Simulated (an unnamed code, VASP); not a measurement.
# TiTeS: VASP beside the unnamed code

Aim: how closely do two programs agree when they are given the same cell, functional and k mesh? The cell is taken from a series of runs on this material, whose earlier steps may have relaxed, scaled, displaced or heated it; both programs get it as it stands.

Method: plane waves, with VASP 6.6.1 beside it; PBEsol, in the unnamed code.

### Step 1. The structure

The cell holds 3 atoms: 1 Ti, 1 S and 1 Te. Its edges and angles: a = 3.521 Å, b = 3.442 Å, c = 30.000 Å, α = 90.0°, β = 90.0°, γ = 120.8°. Vacuum lies along c.

### Step 2. The unnamed code: zone-centre phonons, PBEsol, pair 1

The unnamed code runs on its PAW soft_1 files.

Second derivatives magnify differences that forces hide, and they need a tight electronic threshold.

The input, input.yaml:

```yaml
crystal:
  lattice:
    - [3.5206158462, 0.0, 0.0]
    - [-1.7603079231, 2.957474477, 0.0]
    - [0.0, 0.0, 30.0]
  atoms:
    - { symbol: Ti, position: [-0.0008979352, -0.0017958704, 0.3394133601] }
    - { symbol: S, position: [0.3365491473, 0.6730982946, 0.3815943787] }
    - { symbol: Te, position: [0.6643487879, 0.3286975758, 0.2756589282] }
  periodic: [true, true, false]
kpoints:
  mp_grid: { grid: [15, 15, 1] }
hamiltonian:
  xc: pbesol
  pseudopotentials: { kind: paw, paw: { folder: soft_1 }, xc_functional: pbe }
scf:
  occupations: { method: methfessel_paxton, width: 0.2 }
output:
  eigenvalues: true
phonons:
  method: dfpt
```

Started as:

```bash
> dft run input.yaml --threads 4 --pin off --max-ram 16384MiB --backend cpu --events-out ev --progress --plain --runs-dir out
```

Numbers of over 12 decimals in the logs are rounded to 6 here.

Log:

```text
zone centre: on kpoints.mp_grid the ground state, and the responses unless they are solved on pairs of k-points, stand on 64 of the mesh's 225 k-points, reduced under 2 symmetry operations, with k and −k counted as one. Each operation leaves every solved displacement unchanged or reverses it
Engine: dft, aarch64-unknown-linux-gnu
Pseudopotentials: kind: paw
Pseudopotential: Ti, paw, valence charge 12, recommended cutoff 420 eV (normal), soft_1/Ti.paw
Pseudopotential: S, paw, valence charge 6, recommended cutoff 420 eV (normal), soft_1/S.paw
Pseudopotential: Te, paw, valence charge 16, recommended cutoff 420 eV (normal), soft_1/Te.paw
Functional definition: PBEsol
  exchange = pbesol_x
  correlation = pbesol_c
Crystal: 3 atoms, lattice volume = 312.364 Å³
Basis set: ecut = 420 eV, 6089 PW (Γ), exchange–correlation on 48×48×432 points (8 copies of the dense FFT grid, shifted against one another)
Bands: 21, of which v1, the nominal top of the filled ones, is band 17 counted from 1 (16 counted from 0)
Symmetry: 2 space group operations
k-points: 64 of 225 (time reversal used)
Non-local potential: Ti, projectors of the file, l = 0: 3, l = 1: 2, l = 2: 3, l = 3: 1
Non-local potential: S, projectors of the file, l = 0: 2, l = 1: 2, l = 2: 1
Non-local potential: Te, projectors of the file, l = 0: 2, l = 1: 2, l = 2: 2, l = 3: 1
PAW form: soft (Blöchl's): semilocal exchange-correlation on the pseudo side does not see the compensation charge
PAW frozen core: Ti, regenerated for the run's functional, and the local potential with it (the file was generated under x = pbe(κ = 0.804, μ = 0.219515), c = pbe(β = 0.066725))
PAW frozen core: S, regenerated for the run's functional, and the local potential with it (the file was generated under x = pbe(κ = 0.804, μ = 0.219515), c = pbe(β = 0.066725))
PAW frozen core: Te, regenerated for the run's functional, and the local potential with it (the file was generated under x = pbe(κ = 0.804, μ = 0.219515), c = pbe(β = 0.066725))
PAW one-centre angular grid: Ti, 590 points (default); XC on 64 Gauss nodes
PAW one-centre angular grid: S, 110 points (default); XC on 64 Gauss nodes
PAW one-centre angular grid: Te, 590 points (default); XC on 64 Gauss nodes
Initial density: superposition of atomic densities (neutral atoms: chi_scale 0, normalization atom)
Initial wavefunctions: pseudopotential atomic-orbital guess
Functional: x = pbesol(κ = 0.804, μ = 0.123457), c = pbesol(β = 0.046)
SCF iter   1: F=—  HF=-10264.203561 eV  |F-HF|=—  |Δ(HF+E_count)|=         —  Δρ=1.89e-2  dr2=3.90e0  ethr=3.10e-3  ⟨swp⟩=15.1  Hψ=11639  notcnv=0
preconditioner: auto → LDOS  [metal: Δε(μ)=0.053 eV  Ē_g=7.109 eV  σ=0.200 eV  W_gap=0.22  n_scr=18 (ndim 8)  ℏωp=8.4 eV  f_vac=0.752  D(μ)=1.35/eV (n_scr^D=8)  β→1.0]
SCF iter   2: F=—  HF=-10265.240006 eV  |F-HF|=—  |Δ(HF+E_count)|=    1.04e0  S|Δr|=    0.00e0  Δρ=2.28e-2  dr2=1.59e1  ethr=3.10e-3  ⟨swp⟩=12.8  Hψ=16300  notcnv=0  recentre
automatic band count: the SCF goes on with 25 bands, as 21 were too few: they end inside the smearing window of the response
SCF iter   3: F=—  HF=-10263.563163 eV  |F-HF|=—  |Δ(HF+E_count)|=    1.68e0  S|Δr|=    0.00e0  Δρ=6.11e-3  dr2=6.93e-1  ethr=3.10e-3  ⟨swp⟩=5.8  Hψ=5002  notcnv=0  defer=112
SCF iter   4: F=—  HF=-10263.482516 eV  |F-HF|=—  |Δ(HF+E_count)|=   8.06e-2  S|Δr|=    0.00e0  Δρ=2.24e-3  dr2=2.02e-2  ethr=2.04e-3  ⟨swp⟩=2.2  Hψ=2772  notcnv=0  defer=181
SCF iter   5: F=—  HF=-10263.479124 eV  |F-HF|=—  |Δ(HF+E_count)|=   3.39e-3  S|Δr|=    0.00e0  Δρ=5.31e-4  dr2=3.17e-3  ethr=5.96e-5  ⟨swp⟩=4.0  Hψ=3414  notcnv=0  defer=183
SCF iter   6: F=—  HF=-10263.478696 eV  |F-HF|=—  |Δ(HF+E_count)|=   4.28e-4  S|Δr|=    0.00e0  Δρ=1.61e-4  dr2=6.32e-5  ethr=9.33e-6  ⟨swp⟩=3.6  Hψ=2881  notcnv=0  defer=183
SCF iter   7: F=—  HF=-10263.478765 eV  |F-HF|=—  |Δ(HF+E_count)|=   6.90e-5  S|Δr|=    0.00e0  Δρ=4.18e-5  dr2=1.12e-5  ethr=1.86e-7  ⟨swp⟩=3.8  Hψ=3334  notcnv=0  defer=183
SCF iter   8: F=—  HF=-10263.478774 eV  |F-HF|=—  |Δ(HF+E_count)|=   9.01e-6  S|Δr|=    0.00e0  Δρ=9.98e-6  dr2=2.72e-7  ethr=3.29e-8  ⟨swp⟩=3.7  Hψ=3042  notcnv=0  defer=183
SCF iter   9: F=—  HF=-10263.478837 eV  |F-HF|=—  |Δ(HF+E_count)|=   6.24e-5  S|Δr|=    0.00e0  Δρ=2.17e-6  dr2=1.25e-8  ethr=8.01e-10  ⟨swp⟩=3.8  Hψ=3402  notcnv=0  defer=183
SCF iter  10: F=—  HF=-10263.478837 eV  |F-HF|=—  |Δ(HF+E_count)|=   1.01e-7  S|Δr|=    0.00e0  Δρ=5.23e-7  dr2=7.62e-10  ethr=3.69e-11  ⟨swp⟩=3.8  Hψ=3237  notcnv=0  defer=183
SCF iter  11: F=—  HF=-10263.478837 eV  |F-HF|=—  |Δ(HF+E_count)|=   9.32e-9  S|Δr|=    0.00e0  Δρ=9.34e-8  dr2=3.02e-11  ethr=2.24e-12  ⟨swp⟩=3.8  Hψ=3275  notcnv=0  defer=183
SCF iter  12: F=-10263.478837 eV  HF=-10263.478837 eV  |F-HF|=3.02e-10  |Δ(HF+E_count)|=   1.12e-9  S|Δr|=    0.00e0  Δρ=3.37e-8  dr2=7.22e-12  ethr=1.00e-12  ⟨swp⟩=28.7  Hψ=18439  notcnv=0
SCF 1 converged in 12 iterations: F = -10263.478837 eV  dr2 = 7.22e-12
  greatest PAW one-centre occupation: 0.998 electrons in one spin orbital (limit 2), on the Ti atom at site 0 (counted from 0), in its partial waves of l = 0
DFPT response loops at Γ: preconditioner auto → none (partly filled bands, converged f_vac=0.760); β = 0.50; Broyden in place of MSR1
SCF converged after 12 iterations
Stability not checked: this state was not tested for a lower state beside it, because cold or Methfessel-Paxton smearing, or corrected tetrahedra, fill the levels in a way that the test cannot read (fill_not_monotonic; see scf.lower_state_search)
Free energy (F): -10263.478837 eV
Harris-Foulkes:  -10263.478837 eV  (|F-HF|=3.02e-10)
Internal energy: -10263.480756 eV  (E = F + TS)
E sigma→0 (E₀):  -10263.479317 eV
Entropy (-TS):   0.001919 eV (0.640 meV/atom)
Fermi energy:    -4.850417 eV
--- Per-component energies (eV) ---
  E_band       = -933.638507
  E_kinetic    = 559.910965
  E_local      = -62415.472133  (includes V_loc(G=0)·N_el)
  E_nonlocal   = 164.949317
  E_hartree    = 30833.313936
  E_xc         = -325.713226
  E_vxc        = -330.648637  (∫ρ·V_xc dr)
  E_paw        = -6202.930435  (= ΣΔE_a)
  E_vpaw       = -579.005858  (= ΣTr[D̂ρ^β])
  E_aug_tail   = 0.000008  (compensation charges beyond the density's cutoff)
  E_ewald      = 27121.884668
  E_core_change = 0.576145  (= ΣΔE_core)
  E_smearing   = 0.001919  (= −TS)
  E_closure    = 0.000000  (closes the sum)
  Σ components = -10263.478837   (vs F -10263.478837, Δ=0.00e0)
--- Band table (eV; the first three rows and the last of 64) ---
  k-point 0: bands = [... 13 lower, -7.6780, -7.2616, -4.6132, -4.4668, -3.8816, -3.7223, -3.4898, -1.1867 (-1.1867°), ... 4 higher]
  k-point 1: bands = [... 13 lower, -7.8647, -7.0607, -4.7642, -4.6899, -4.0813, -3.6068, -3.4018, -1.4212 (-1.4212°), ... 4 higher]
  k-point 2: bands = [... 13 lower, -7.8538, -6.8235, -5.4511, -5.0529, -4.2581, -3.4353, -3.3783, -1.9611 (-1.9611°), ... 4 higher]
  k-point 63: bands = [... 13 lower, -8.2830, -8.1957, -7.1864, -6.8578, -4.3918, -3.6823, -3.4285, -2.3300, ... 4 higher]
  ° read free of the cell's end (the report's vacuum.weakly_bound_levels)
--- Phonons (Γ-DFPT): 9 representative perturbations + reference, on 64 of 225 k-points (Σ response iterations 46) ---
  k mesh reduced under 2 symmetry operations, with k and −k counted as one. Each operation leaves every solved displacement unchanged or reverses it
  ASR residual: 5.743e-5 → 0.000e0 eV/Å²; symmetrization residual: 2.254e-5 eV/Å²
  ASR residual per site (eV/Å²): 5.74e-5 5.01e-5 2.24e-5
  Γ frequencies (cm⁻¹): 0.00 0.00 0.00 120.75 122.20 206.61 269.66 279.52 382.46
  non-analytic LO–TO correction: not included (Born effective charges unavailable; polar crystals: no LO–TO splitting at Γ)
```

Wall time 2.7 min (4 threads of Arm Neoverse V1, shared host); peak memory 1.8 GiB.

Reading the cycles: dr2 is the Hartree energy of the density residual (eV), the measure of convergence; HF is the Harris–Foulkes estimate of the energy, which meets the free energy F at convergence.

(Part 1 of 3 ends here.)

[Lines on the potential files, build, host, timing and source positions are cut from VASP's logs without a mark.]

[Logs are printed without paths, hosts, clocks, repeated set-up lines and the standing remarks that a program may print on its own settings, such as how far it seeks lower states.]

[Hosts, paths, dates, database ids (printed as entryN), source tags and the programs' standing remarks are cut or masked in the printed files.]

[VASP runs that did not converge can be left out without a line of their own.]
